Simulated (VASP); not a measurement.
Output of a VASP run:

**OSZICAR**
```
       N       E                     dE             d eps       ncg     rms          rms(c)
DAV:   1     0.327657216683E+03    0.32766E+03   -0.22708E+04  2880   0.135E+03
DAV:   2    -0.308283912643E+02   -0.35849E+03   -0.34774E+03  2872   0.374E+02
DAV:   3    -0.509929335500E+02   -0.20165E+02   -0.19564E+02  3172   0.757E+01
DAV:   4    -0.514269022356E+02   -0.43397E+00   -0.43242E+00  2928   0.112E+01
DAV:   5    -0.514379644882E+02   -0.11062E-01   -0.11055E-01  3076   0.181E+00    0.273E+01
DAV:   6    -0.504113297179E+02    0.10266E+01   -0.12622E+01  3028   0.259E+01    0.807E+00
DAV:   7    -0.499714940491E+02    0.43984E+00   -0.47734E+00  2956   0.165E+01    0.861E+00
DAV:   8    -0.497867578672E+02    0.18474E+00   -0.66480E-01  2868   0.648E+00    0.771E-01
DAV:   9    -0.497857066484E+02    0.10512E-02   -0.61553E-02  3204   0.138E+00    0.352E-01
DAV:  10    -0.497850498203E+02    0.65683E-03   -0.50062E-03  2972   0.527E-01    0.157E-01
DAV:  11    -0.497850087447E+02    0.41076E-04   -0.41634E-04  2904   0.142E-01    0.422E-02
DAV:  12    -0.497850055100E+02    0.32347E-05   -0.64357E-05  2892   0.598E-02    0.208E-02
DAV:  13    -0.497850052763E+02    0.23369E-06   -0.62762E-06  2992   0.142E-02    0.105E-02
DAV:  14    -0.497850048654E+02    0.41091E-06   -0.28191E-06  3044   0.109E-02    0.234E-03
DAV:  15    -0.497850048378E+02    0.27562E-07   -0.21916E-07  1932   0.307E-03
   1 F= -.49785005E+02 E0= -.49785005E+02  d E =0.000000E+00
```

OUTCAR:
```
------------------------ aborting loop because EDIFF is reached ----------------------------------------
  FORCE on cell =-STRESS in cart. coord.  units (eV):
  Direction    XX          YY          ZZ          XY          YZ          ZX
  --------------------------------------------------------------------------------------
  Total       -0.1160100     -0.1209947     -0.0488705     -0.0000000      0.0000000      0.0000000
  in kB       -2.1995820     -2.2940945     -0.9265979     -0.0000000      0.0000000      0.0000000
  external PRESSURE =      -1.8067581 kB  Pullay stress =       0.0000000 kB
  volume of cell :       84.50
      direct lattice vectors                 reciprocal lattice vectors
     5.077635080  0.000000000  0.000000000     0.196942077  0.000000000  0.000000000
     0.000000000  5.840608353  0.000000000     0.000000000  0.171215041  0.000000000
     0.000000000  0.000000000  2.849352671     0.000000000  0.000000000  0.350956907
  FREE ENERGIE OF THE ION-ELECTRON SYSTEM (eV)
  ---------------------------------------------------
  free  energy   TOTEN  =       -49.7850048378 eV

  energy  without entropy=      -49.7850048378  energy(sigma->0) =      -49.78500484

 total charge

# of ion       s       p       d       tot
------------------------------------------
    1        1.052   1.416   0.000   2.468
    2        1.052   1.416   0.000   2.468
    3        1.052   1.416   0.000   2.468
    4        1.052   1.416   0.000   2.468
    5        0.382   6.395   6.187  12.964
    6        0.382   6.395   6.187  12.964
--------------------------------------------------
tot          4.971  18.453  12.375  35.799
```
(Selected blocks of OUTCAR.)

POSCAR:
```
P2Ru
1
    5.0776350800    -0.0000000000     0.0000000000
   -0.0000000000     5.8406083525     0.0000000000
    0.0000000000     0.0000000000     2.8493526713
P Ru
4 2
Direct
  0.3374456399   0.8719365577   0.5000000000
  0.6625543601   0.1280634423   0.5000000000
  0.8374456399   0.6280634423   1.0000000000
  0.1625543601   0.3719365577   0.0000000000
  0.5000000000   0.5000000000   0.5000000000
  0.0000000000   0.0000000000   0.0000000000
```

Problem. Reconstruct the remaining input files.

Solution. One answer among several that fit: the input of the run itself, LDA (Ceperley-Alder, Perdew-Zunger), plane waves, VASP's LDA PAW potentials (set 64).

INCAR:
```
! general
SYSTEM  = P2Ru
PREC    = Accurate
ENCUT   = 400
LREAL   = .FALSE.   ! projection in real space or not
LASPH   = .TRUE.   ! aspherical one-centre terms

! electronic loop
EDIFF   = 1E-7   ! SCF stop (eV)
NELM    = 100   ! most electronic steps
ALGO    = Normal   ! blocked Davidson
LMAXMIX = 4   ! l cut-off of mixed one-centre charges

! smearing
ISMEAR  = -5

! ions
ISIF    = 2   ! forces and stress, cell fixed

! output
LWAVE   = .FALSE.
LCHARG  = .TRUE.
LORBIT  = 11   ! lm-projected
NEDOS   = 601

! other
LEFG    = .TRUE.
```

File KPOINTS:
```
Automatic mesh
0
Gamma
5 5 9
0 0 0
```

POTCAR, in this order: P Ru_pv (LDA.64 set). Program: vasp_std.

The structure comes from a computed database's P2Ru entry (Pnnm); how it stands against other phases isn't given here. It was relaxed first.
